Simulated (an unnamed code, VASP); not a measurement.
# Cross-check of Pt (111) between VASP and the unnamed code, part 2 of 3

Wanted: the spread between two codes on one cell, functional and k mesh. Of the first pair: The structure shown is the start of the unnamed-code relaxation below; VASP solves that cell, so the two are compared at the walk's first step.

VASP 6.6.1 and the unnamed code.

So far: Set-up; the unnamed code: relaxation, PBEsol.

### Step 3. VASP: single point, PBEsol, start cell, pair 1

Level of this step: PBEsol; plane waves and PAW (Pt) (VASP).

The same cell, functional, mesh and smearing now go to VASP, with its own data sets.

Lines of VASP's logs that name or quote its potential files are left out.

INCAR reads:

```
SYSTEM = Pt
PREC = Accurate
ENCUT = 400
EDIFF = 1E-06
NELM = 120
ISMEAR = -1
SIGMA = 0.1
LREAL = .FALSE.
ALGO = Normal
GGA = PS
NBANDS = 26
LASPH = .TRUE.
LORBIT = 11
LWAVE = .FALSE.
LCHARG = .FALSE.
ISIF = 2
LDIPOL = .TRUE.
IDIPOL = 3
DIPOL = 0.5 0.5 0.5
LVHAR = .TRUE.
GGA_COMPAT = .FALSE.
NELMDL = -8
KPAR = 4
```

POSCAR reads:

```
Pt
1.0
    2.7718585823      0.0000000000      0.0000000000
    1.3859292911      2.4004999479      0.0000000000
    0.0000000000      0.0000000000     24.7896391657
Pt
4
Direct
    0.0000000000      0.0000000000      0.3630549046
    0.3333333333      0.3333333333      0.4543516348
    0.6666666667      0.6666666667      0.5456483651
    0.0000000000      0.0000000000      0.6369450954
```

KPOINTS reads:

```
Automatic mesh
0
Gamma
12 12 1
0 0 0
```

Potentials, in the order of the species: Pt (PBE family, release 64).

Started as:

```bash
$ mpirun -np 4 vasp_std
```

Numbers of over 12 decimals in the logs are rounded to 6 here.

The program printed:

```text
[banner, memory and clock lines left out]
running    4 mpi-ranks, on    1 nodes
 distrk:  each k-point on    1 cores,    4 groups
 distr:  one band on    1 cores,    1 groups

 POSCAR found type information on POSCAR Pt
 POSCAR found :  1 types and       4 ions
|                                                                             |
|               ----> ADVICE to this user running VASP <----                  |
|                                                                             |
|     You enforced a specific xc type in the INCAR file but a different       |
|     [... a line on the potential file left out ...]
|     I HOPE YOU KNOW WHAT YOU ARE DOING!                                     |
|                                                                             |

 LDA part: xc-table for (Slater+PW92), standard interpolation
 POSCAR, INCAR and KPOINTS ok, starting setup
 FFT: planning ... GRIDC
 FFT: planning ... GRID_SOFT
 FFT: planning ... GRID
 WAVECAR not read
 entering main loop
       N       E                     dE             d eps       ncg     rms          rms(c)
DAV:   1     0.236063094684E+03    0.23606E+03   -0.15756E+04   988   0.107E+03
DAV:   2    -0.144426562294E+02   -0.25051E+03   -0.23899E+03  1246   0.244E+02
DAV:   3    -0.278680363054E+02   -0.13425E+02   -0.12734E+02  1182   0.525E+01
DAV:   4    -0.282993007236E+02   -0.43126E+00   -0.42432E+00  1268   0.905E+00
DAV:   5    -0.283079478635E+02   -0.86471E-02   -0.86062E-02  1208   0.131E+00
DAV:   6    -0.283081878388E+02   -0.23998E-03   -0.23993E-03  1362   0.210E-01
DAV:   7    -0.283081938106E+02   -0.59718E-05   -0.59717E-05  1178   0.297E-02
DAV:   8    -0.283081940980E+02   -0.28737E-06   -0.28733E-06   998   0.583E-03    0.232E+01
DAV:   9    -0.270243443915E+02    0.12838E+01   -0.73484E+00  1150   0.177E+01    0.153E+01
DAV:  10    -0.334538713946E+02   -0.64295E+01   -0.46971E+01  1054   0.488E+01    0.223E+01
DAV:  11    -0.267448093122E+02    0.67091E+01   -0.15058E+01  1086   0.276E+01    0.525E+00
DAV:  12    -0.266615854076E+02    0.83224E-01   -0.59354E+00  1152   0.157E+01    0.518E+00
DAV:  13    -0.264866021911E+02    0.17498E+00   -0.77459E-01  1086   0.656E+00    0.109E+00
DAV:  14    -0.264850567656E+02    0.15454E-02   -0.42520E-02  1206   0.137E+00    0.717E-01
[...]
DAV:  18    -0.264832345105E+02    0.40620E-04   -0.22275E-04  1094   0.993E-02    0.165E-02
DAV:  19    -0.264832333479E+02    0.11626E-05   -0.11605E-05  1090   0.262E-02    0.802E-03
DAV:  20    -0.264832396378E+02   -0.62899E-05   -0.32375E-06   848   0.861E-03    0.565E-03
DAV:  21    -0.264832460371E+02   -0.63993E-05   -0.94090E-07   716   0.607E-03    0.329E-03
DAV:  22    -0.264832576287E+02   -0.11592E-04   -0.92407E-07   702   0.335E-03    0.196E-03
DAV:  23    -0.264832620454E+02   -0.44167E-05   -0.22662E-07   714   0.176E-03    0.195E-03
DAV:  24    -0.264832648613E+02   -0.28160E-05   -0.29408E-07   674   0.295E-03    0.856E-04
DAV:  25    -0.264832657061E+02   -0.84477E-06   -0.56629E-08   654   0.987E-04
   1 F= -.26483266E+02 E0= -.26374672E+02  d E =-.217187E+00
```

Parts of OUTCAR (step 3):

```text
ion  position               nearest neighbor table
   1  0.000  0.000  0.363-   2 2.77   2 2.77   2 2.77
   2  0.333  0.333  0.454-   1 2.77   1 2.77   1 2.77   3 2.77   3 2.77   3 2.77
   3  0.667  0.667  0.546-   2 2.77   4 2.77   2 2.77   4 2.77   4 2.77   2 2.77
   4  0.000  0.000  0.637-   3 2.77   3 2.77   3 2.77

  LATTYP: Found a hexagonal cell.
 ALAT       =     2.7718585822
 C/A-ratio  =     8.9433275293

 Subroutine GETGRP returns: Found 12 space group operations
 (whereof 12 operations were pure point group operations)

The static configuration has the point symmetry D_3d.

 Found     19 irreducible k-points:

   k-points           NKPTS =     19   k-points in BZ     NKDIM =     19   number of bands    NBANDS=     26

   dimension x,y,z NGX =    18 NGY =   18 NGZ =  162
   dimension x,y,z NGXF=    36 NGYF=   36 NGZF=  324

   ENCUT  =  400.0 eV  29.40 Ry    5.42 a.u.   4.52  4.52 40.43*2*pi/ulx,y,z

   NELECT =      40.0000    total number of electrons

 k-points in reciprocal lattice and weights: Automatic mesh
   0.00000000  0.00000000  0.00000000       0.007
   0.08333333  0.00000000  0.00000000       0.042
   0.16666667 -0.00000000  0.00000000       0.042
   0.25000000  0.00000000  0.00000000       0.042
   0.33333333  0.00000000  0.00000000       0.042
   0.41666667  0.00000000  0.00000000       0.042
   0.50000000  0.00000000  0.00000000       0.021
   0.16666667  0.08333333  0.00000000       0.042
   0.25000000  0.08333333  0.00000000       0.083
[...]
-0.41666667  0.25000000  0.00000000       0.083
  -0.33333333  0.33333333  0.00000000       0.014

 dipolmoment           0.000000      0.000000      0.000000 electrons x Angstroem

 average (electrostatic) potential at core
       1 -73.1176       2 -73.5866       3 -73.5866       4 -73.1176

 E-fermi :   0.3409

 k-point     1 :       0.0000    0.0000    0.0000
  band No.  band energies     occupation
    ...
     20      -0.1528      1.98575
     21      -0.1528      1.98575
     22      -0.1132      1.97890
     23       0.3318      1.04559
     24       0.3318      1.04559
     25       0.9009      0.00737
     26       5.9042      0.00000

 k-point     2 :       0.0833    0.0000    0.0000
  band No.  band energies     occupation
    ...
     19      -0.8897      1.99999
     20      -0.7579      1.99997
     21      -0.3327      1.99763
     22      -0.1557      1.98616
     23       0.3447      0.98120
     24       0.8487      0.01238
     25       2.0453      0.00000
     26       6.0911      0.00000

 k-point     3 :       0.1667   -0.0000    0.0000
  band No.  band energies     occupation
    ...
     19      -1.0907      2.00000
     20      -0.8882      1.99999
     21      -0.1683      1.98778
     22       0.0389      1.90694
     23       0.3742      0.83509
     24       1.8409      0.00000
     25       3.5676      0.00000
     26       6.5351      0.00000

  Total       -4.8793546     -4.8793546     -0.4032152      0.0000000      0.0000000      0.0000000
  in kB      -47.3947225    -47.3947225     -3.9165573      0.0000000      0.0000000      0.0000000
  external PRESSURE =     -32.9020008 kB  Pullay stress =       0.0000000 kB

  energy-cutoff  :      400.00
  volume of cell :      164.95
      direct lattice vectors                 reciprocal lattice vectors
     2.771858582  0.000000000  0.000000000     0.360768766 -0.208289944  0.000000000
     1.385929291  2.400499948  0.000000000     0.000000000  0.416579888  0.000000000
     0.000000000  0.000000000 24.789639166     0.000000000  0.000000000  0.040339433

 POSITION                                       TOTAL-FORCE (eV/Angst)
 -----------------------------------------------------------------------------------
      0.00000      0.00000      9.00000         0.000000      0.000000     -0.017416
      1.38593      0.80017     11.26321         0.000000      0.000000      0.209097
      2.77186      1.60033     13.52643        -0.000000     -0.000000     -0.209097
      0.00000      0.00000     15.78964        -0.000000     -0.000000      0.017416
 -----------------------------------------------------------------------------------
    total drift:                                0.000000      0.000000      0.000003

  FREE ENERGIE OF THE ION-ELECTRON SYSTEM (eV)
  ---------------------------------------------------
  free  energy   TOTEN  =       -26.4832657061 eV

  energy  without entropy=      -26.2660790874  energy(sigma->0) =      -26.37467240

 vacuum level on the upper side and lower side of the slab         6.139         6.139

 total charge
# of ion       s       p       d       tot
------------------------------------------
    1        0.634   0.478   8.000   9.112
    2        0.626   0.607   8.029   9.262
    3        0.626   0.607   8.029   9.262
    4        0.634   0.478   8.000   9.112
--------------------------------------------------
tot          2.520   2.170  32.057  36.747

[... 3 further parts left out ...]
```

### Step 4. Comparison

Known differences besides the potentials themselves: the data sets hold 72 valence electrons in the unnamed code (on its default PAW (the set named soft_2) files) and 40 in VASP; the cutoff is 420 eV in the unnamed code and 400 eV in VASP; the unnamed code makes its cores anew for this functional, VASP keeps those of its PBE data sets. Total energies have different zeros and are not compared.

Forces (eV/Å; atoms numbered as in POSCAR):

| atom | unnamed code x, y, z | VASP x, y, z |
| --- | --- | --- |
| Pt1 | 0.000, 0.000, -0.034 | 0.000, 0.000, -0.017 |
| Pt2 | 0.000, 0.000, 0.211 | 0.000, 0.000, 0.209 |
| Pt3 | 0.000, 0.000, -0.211 | 0.000, 0.000, -0.209 |
| Pt4 | 0.000, 0.000, 0.034 | 0.000, 0.000, 0.017 |

The forces differ by 7.0 meV/Å r.m.s., which is 8.1 % of the r.m.s. force of 0.086 eV/Å (both taken over all components). Where the cell holds vacuum, a pressure given here is an average over it and none of the material.

### Step 5. The unnamed code: relaxation, PBEsol

This run makes the geometry at which the two programs are then compared.

The structure compared here is the end of the unnamed-code relaxation.

This is the run of step 2 again, met here at its other cell.

### Step 6. VASP: single point, PBEsol, relaxed atoms in a fixed cell, pair 2

The same cell, functional, mesh and smearing now go to VASP, with its own data sets.

INCAR is that of step 3.

POSCAR reads:

```
Pt
1.0
    2.7718585823      0.0000000000      0.0000000000
    1.3859292911      2.4004999479      0.0000000000
    0.0000000000      0.0000000000     24.7896391657
Pt
4
Direct
    0.0000000000      0.0000000000      0.3630549013
    0.3333333333      0.3333333333      0.4543516338
    0.6666666667      0.6666666667      0.5445912464
    0.0000000000      0.0000000000      0.6360892608
```

KPOINTS is that of step 3.

Started as:

```bash
$ mpirun -np 4 vasp_std
```

The program printed:

```text
[banner, memory and clock lines left out]
running    4 mpi-ranks, on    1 nodes
[...]
[... a notice as in an earlier step ...]

 LDA part: xc-table for (Slater+PW92), standard interpolation
 POSCAR, INCAR and KPOINTS ok, starting setup
[...]
entering main loop
       N       E                     dE             d eps       ncg     rms          rms(c)
DAV:   1     0.236309819056E+03    0.23631E+03   -0.15760E+04   988   0.107E+03
DAV:   2    -0.144147472974E+02   -0.25072E+03   -0.23922E+03  1248   0.244E+02
DAV:   3    -0.278535111972E+02   -0.13439E+02   -0.12789E+02  1200   0.525E+01
DAV:   4    -0.282988525399E+02   -0.44534E+00   -0.43659E+00  1238   0.894E+00
[...]
DAV:  28    -0.264859738548E+02   -0.20651E-05   -0.39557E-07   560   0.383E-03    0.403E-03
DAV:  29    -0.264859784011E+02   -0.45463E-05   -0.90214E-07   680   0.476E-03    0.185E-03
DAV:  30    -0.264859791603E+02   -0.75921E-06   -0.70391E-08   612   0.155E-03
   1 F= -.26485979E+02 E0= -.26377896E+02  d E =-.216167E+00
```

From OUTCAR (step 6):

```text
  Total       -4.6518772     -4.6518772     -0.0810219      0.0000000      0.0000000     -0.0000000
  in kB      -45.1851622    -45.1851622     -0.7869917      0.0000000      0.0000000     -0.0000000
  external PRESSURE =     -30.3857720 kB  Pullay stress =       0.0000000 kB

 POSITION                                       TOTAL-FORCE (eV/Angst)
 -----------------------------------------------------------------------------------
      0.00000      0.00000      9.00000        -0.000000      0.000000     -0.015534
      1.38593      0.80017     11.26321         0.000000     -0.000000      0.027493
      2.77186      1.60033     13.50022         0.000000      0.000000      0.006819
      0.00000      0.00000     15.76842        -0.000000     -0.000000     -0.018778
 -----------------------------------------------------------------------------------
    total drift:                               -0.000000     -0.000000      0.000241

  FREE ENERGIE OF THE ION-ELECTRON SYSTEM (eV)
  ---------------------------------------------------
  free  energy   TOTEN  =       -26.4859791603 eV

  energy  without entropy=      -26.2698124021  energy(sigma->0) =      -26.37789578

[... 2 parts as in an earlier step ...]

[... 1 further part left out ...]
[key lines of the parts left out:]
E-fermi :   0.3477
```

### Step 7. Comparison

What differs besides the data sets and the points named for the pairs above, as far as they apply: the data sets hold 72 valence electrons in the unnamed code (on its default PAW (the set named soft_2) files) and 40 in VASP. Total energies have different zeros and are not compared.

Both answers:

| quantity | unnamed code | VASP | difference |
| --- | --- | --- | --- |
| work function, lower of the two faces (eV) | 5.78 | 5.79 | -0.01 |
| work function, higher of the two faces (eV) | 5.79 | 5.79 | -0.01 |

The largest component of a force difference here is 17 meV/Å. Where the cell holds vacuum, a pressure given here is an average over it and none of the material.

### Step 8. VASP: single point, PBEsol, pair 3

A single point takes one fixed geometry, so differences don't come from the geometry; what else differs is listed under the comparison. This pair takes another cell of the material, with 16 atoms against 4 for the pair before.

Edit INCAR of step 6 so:

```diff
@@ -10,3 +10,3 @@
 GGA = PS
-NBANDS = 26
+NBANDS = 99
 LASPH = .TRUE.
@@ -18,3 +18,3 @@
 IDIPOL = 3
-DIPOL = 0.5 0.5 0.5
+DIPOL = 0.5 0.5 0.474
 LVHAR = .TRUE.
```

POSCAR reads:

```
Pt
1.0
    5.5437171645      0.0000000001      0.0000000000
    2.7718585822      4.8009998959      0.0000000000
    0.0000000000      0.0000000000     26.1588668258
Pt
16
Direct
    1.0000000000      0.0000000000      0.3440516005
    0.1666666667      0.1666666667      0.4305696088
    0.3325642557      0.3325642557      0.5162334248
    0.9937933307      0.9937933307      0.6079843693
    1.0000000000      0.5000000000      0.3440516005
    0.1666666667      0.6666666667      0.4305696088
    0.3325642557      0.8348714886      0.5162334248
    0.9937933307      0.5124133386      0.6079843693
    0.5000000000      0.0000000000      0.3440516005
    0.6666666667      0.1666666667      0.4305696088
    0.8348714886      0.3325642557      0.5162334248
    0.5124133386      0.9937933307      0.6079843693
    0.5000000000      0.5000000000      0.3440516005
    0.6666666667      0.6666666667      0.4305696088
    0.8333333333      0.8333333333      0.5193036125
    0.5000000000      0.5000000000      0.6007232962
```

KPOINTS reads:

```
Automatic mesh
0
Gamma
6 6 1
0 0 0
```

Started as:

```bash
$ mpirun -np 4 vasp_std
```

The program printed:

```text
[banner, memory and clock lines left out]
running    4 mpi-ranks, on    1 nodes
[...]
[... a notice as in an earlier step ...]

 LDA part: xc-table for (Slater+PW92), standard interpolation
 POSCAR, INCAR and KPOINTS ok, starting setup
[...]
entering main loop
       N       E                     dE             d eps       ncg     rms          rms(c)
DAV:   1     0.984489902951E+03    0.98449E+03   -0.61239E+04  1386   0.112E+03
DAV:   2    -0.418897722672E+02   -0.10264E+04   -0.93880E+03  1700   0.257E+02
DAV:   3    -0.110752924443E+03   -0.68863E+02   -0.62874E+02  1601   0.633E+01
DAV:   4    -0.112969339669E+03   -0.22164E+01   -0.21727E+01  1796   0.112E+01
[...]
DAV:  40    -0.105696867532E+03   -0.64010E-05   -0.86837E-07   944   0.403E-03    0.538E-03
DAV:  41    -0.105696869250E+03   -0.17180E-05   -0.57782E-07   896   0.274E-03    0.261E-03
DAV:  42    -0.105696869468E+03   -0.21854E-06   -0.15820E-07   861   0.113E-03
   1 F= -.10569687E+03 E0= -.10526033E+03  d E =-.873075E+00
```

Hardware: 4 MPI ranks of AMD EPYC 7R43 (Zen 3), shared host.

(Continued in part 3 of 3.)

[Lines on the potential files, build, host, timing and source positions are cut from VASP's logs without a mark.]

[Logs are printed without paths, hosts, clocks, repeated set-up lines and the standing remarks that a program may print on its own settings, such as how far it seeks lower states.]

[Hosts, paths, dates, database ids (printed as entryN), source tags and the programs' standing remarks are cut or masked in the printed files.]

[VASP runs that did not converge can be left out without a line of their own.]
